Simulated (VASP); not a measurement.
All values below come from PBEsol GGA, VASP's PBE PAW potentials (set 64) (plane waves; VASP).

VASP input:

### KPOINTS
```
k-points along high-symmetry lines
15
Line-mode
Reciprocal
  0.000000   0.000000   0.000000 ! GAMMA
  0.500000   0.000000   0.500000 ! X

  0.500000   0.000000   0.500000 ! X
  0.625000   0.250000   0.625000 ! U

  0.375000   0.375000   0.750000 ! K
  0.000000   0.000000   0.000000 ! GAMMA

  0.000000   0.000000   0.000000 ! GAMMA
  0.500000   0.500000   0.500000 ! L

  0.500000   0.500000   0.500000 ! L
  0.500000   0.250000   0.750000 ! W

  0.500000   0.250000   0.750000 ! W
  0.500000   0.000000   0.500000 ! X
```

File POSCAR:
```
NbC
3.1453230
  0.0000000000   0.7071068705   0.7071068705
  0.7071068705   0.0000000000   0.7071068705
  0.7071068705   0.7071068705   0.0000000000
Nb C
1 1
direct
  0.0000000000   0.0000000000   0.0000000000
  0.5000000000   0.5000000000   0.5000000000
```

### INCAR
```
SYSTEM = NbC
PREC = Accurate; ENCUT = 520; LREAL = .FALSE.
LASPH = .TRUE.; ICHARG = 11
EDIFF = 1E-7; NELM = 100; ALGO = Normal
LMAXMIX = 4
ISMEAR = 0; SIGMA = 0.05
GGA = PS
LWAVE = .FALSE.; LCHARG = .FALSE.; LORBIT = 11
```

POTCAR, in this order: Nb_sv C (PBE.64 set). Program: vasp_std. Read from the step before: CHGCAR.

What VASP printed:

OUTCAR:
```
 ion  position               nearest neighbor table
   1  0.000  0.000  0.000-   2 2.22   2 2.22   2 2.22   2 2.22   2 2.22   2 2.22
   2  0.500  0.500  0.500-   1 2.22   1 2.22   1 2.22   1 2.22   1 2.22   1 2.22
  LATTYP: Found a face centered cubic cell.
 ALAT       =     4.4481590064
 Subroutine PRICEL returns:
 Original cell was already a primitive cell.
 Subroutine GETGRP returns: Found 48 space group operations
The static configuration has the point symmetry O_h .
The dynamic configuration has the point symmetry O_h .
 Subroutine INISYM returns: Found 48 space group operations
   k-points           NKPTS =     90   k-points in BZ     NKDIM =     90   number of bands    NBANDS=     12
   number of dos      NEDOS =    301   number of ions     NIONS =      2
   total plane-waves  NPLWV =  13824
   dimension x,y,z NGX =    24 NGY =   24 NGZ =   24
   dimension x,y,z NGXF=    48 NGYF=   48 NGZF=   48
   ions per type =               1   1
   PREC   = accura    normal or accurate (medium, high low for compatibility)
   ISTART =      0    job   : 0-new  1-cont  2-samecut
   ICHARG =     11    charge: 1-file 2-atom 10-const
   ISPIN  =      1    spin polarized calculation?
   LNONCOLLINEAR =      F non collinear calculations
   LSORBIT =      F    spin-orbit coupling
   INIWAV =      1    electr: 0-lowe 1-rand  2-diag
   ENCUT  =  520.0 eV  38.22 Ry    6.18 a.u.   5.85  5.85  5.85*2*pi/ulx,y,z
   NELM   =    100;   NELMIN=  2; NELMDL= -5     # of ELM steps
   EDIFF  = 0.1E-06   stopping-criterion for ELM
   LREAL  =      F    real-space projection
   NLSPLINE    = F    spline interpolate recip. space projectors
   LMAXMIX     =    4 max onsite mixed and CHGCAR
   VOSKOWN=      0    Vosko Wilk Nusair interpolation
   EDIFFG = 0.1E-05   stopping-criterion for IOM
   NSW    =      0    number of steps for IOM
   NBLOCK =      1;   KBLOCK =      1    inner block; outer block
   IBRION =     -1    ionic relax: 0-MD 1-quasi-New 2-CG
   NFREE  =      0    steps in history (QN), initial steepest desc. (CG)
   ISIF   =      2    stress and relaxation
   ISYM   =      2    0-nonsym 1-usesym 2-fastsym
   TEIN   =    0.0    initial temperature
   TEBEG  =    0.0;   TEEND  =   0.0 temperature during run
...
```

File OSZICAR:
```
       N       E                     dE             d eps       ncg     rms          rms(c)
DAV:   1     0.152605571305E+03    0.15261E+03   -0.93889E+03  2168   0.143E+03
DAV:   2    -0.102173549885E+02   -0.16282E+03   -0.15643E+03  2468   0.495E+02
DAV:   3    -0.184260329516E+02   -0.82087E+01   -0.77122E+01  3148   0.899E+01
DAV:   4    -0.189825936833E+02   -0.55656E+00   -0.55099E+00  3324   0.218E+01
DAV:   5    -0.190050795942E+02   -0.22486E-01   -0.22319E-01  3228   0.353E+00
DAV:   6    -0.190060081185E+02   -0.92852E-03   -0.86892E-03  3348   0.490E-01
DAV:   7    -0.190060344103E+02   -0.26292E-04   -0.26144E-04  3064   0.576E-02
DAV:   8    -0.190060355028E+02   -0.10924E-05   -0.10902E-05  2720   0.791E-03
DAV:   9    -0.190060355588E+02   -0.56017E-07   -0.56536E-07  1988   0.171E-03
   1 F= -.19006036E+02 E0= -.19005518E+02  d E =-.103550E-02
```

File OUTCAR:
```
 val. band max:       12.0226071120   @ k =   0.1429   0.1429   0.1429

 cond. band min:      12.0958805470   @ k =   0.5000   0.1071   0.6071



 k-point     1 :       0.0000    0.0000    0.0000
  band No.  band energies     occupation
      1     -42.9359      2.00000
      2     -18.6605      2.00000
      3     -18.6605      2.00000
      4     -18.6605      2.00000
      5      -0.8304      2.00000
      6      11.3165      2.00000
      7      11.3165      2.00000
      8      11.3165      2.00000
      9      12.4600      0.00000
     10      12.4600      0.00000
     11      12.4600      0.00000
     12      13.0342      0.00000

 k-point     2 :       0.0357    0.0000    0.0357
  band No.  band energies     occupation
      1     -42.9340      2.00000
      2     -18.6717      2.00000
      3     -18.6644      2.00000
      4     -18.6644      2.00000
      5      -0.7855      2.00000
      6      11.2085      2.00000
      7      11.2085      2.00000
      8      11.2617      2.00000
      9      11.6440      2.00000
     10      12.6289      0.00000
     11      12.6289      0.00000
     12      13.0521      0.00000

 k-point     3 :       0.0714    0.0000    0.0714
  band No.  band energies     occupation
      1     -42.9283      2.00000
      2     -18.7048      2.00000
      3     -18.6758      2.00000
      4     -18.6758      2.00000
      5      -0.6546      2.00000
      6      10.6371      2.00000
      7      10.9964      2.00000
      8      10.9964      2.00000
      9      11.1047      2.00000
     10      13.0204      0.00000
     11      13.0204      0.00000
     12      13.1053      0.00000

 k-point     4 :       0.1071    0.0000    0.1071
  band No.  band energies     occupation
      1     -42.9192      2.00000
      2     -18.7573      2.00000
      3     -18.6943      2.00000
      4     -18.6943      2.00000
      5      -0.4481      2.00000
      6       9.6902      2.00000
      7      10.7938      2.00000
...
```

The density is held fixed in this step, so its total energy and stress have no physical meaning.

The compound is NbC in the rock salt structure. It was relaxed first. The electron count is odd and the run is not spin-polarised, which forces a metal.
